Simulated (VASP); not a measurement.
Crystal: As3Ru.

```
As Ru
1.0
     0.00000    3.50477    3.50477
     3.50477    0.00000    3.50477
     3.50477    3.50477    0.00000
As Ru
3 1
Cartesian
  3.5048 3.5048 3.5048
  1.7524 1.7524 1.7524
  5.2571 5.2571 5.2571
  0.0000 0.0000 0.0000
```

The cell was built by a generator and needn't be a form met in nature.

| Item | Value |
| --- | --- |
| Program | VASP 6.6.1 |
| Task | relaxation of cell and atoms |
| Functional | PBE |
| Potentials or basis | VASP PAW PBE potentials, release 64 (As, Ru_pv) |
| Cutoff | 600 eV |
| k mesh | 4 × 4 × 4 |
| Occupations | gaussian, width 0.1 eV |
| Spin | no spin polarisation |

At the start: pressure -18.3 GPa; volume 21.53 Å³/atom.

Where does the relaxation end?

Over 3 steps the energy falls by 374.1 meV/atom and the volume is 16.53 Å³/atom (-23.2 %); space group Fm-3m (No. 225, to 0.05 Å).

Step by step:
```
step  energy change (eV)  largest force (eV/Å)  pressure (GPa)  volume (Å³)
   1              0.0000                0.0000          -18.27        86.10
   2             -1.1169                0.0000           19.19        58.99
   3             -1.4965                0.0000           -0.24        66.14
```

Final structure:
```yaml
crystal:
  lattice:
    - [0.00000, 3.20979, 3.20979]
    - [3.20979, 0.00000, 3.20979]
    - [3.20979, 3.20979, 0.00000]
  atoms:
    - { symbol: As, position: [0.50000, 0.50000, 0.50000] }
    - { symbol: As, position: [0.25000, 0.25000, 0.25000] }
    - { symbol: As, position: [0.75000, 0.75000, 0.75000] }
    - { symbol: Ru, position: [0.00000, 0.00000, 0.00000] }
```

Caveat: the k mesh is coarse (spacing up to 0.39 Å⁻¹), so the values aren't converged; the volume moved by over 15 % at a fixed basis, so the end points are rough.

The PBE cell relaxation behind this (4 atoms in its input) took 71 s on one MPI rank of Intel Xeon Platinum 8488C (Sapphire Rapids). The command was `mpirun -np 1 vasp_std > vasp.out`. The host was shared with other jobs.
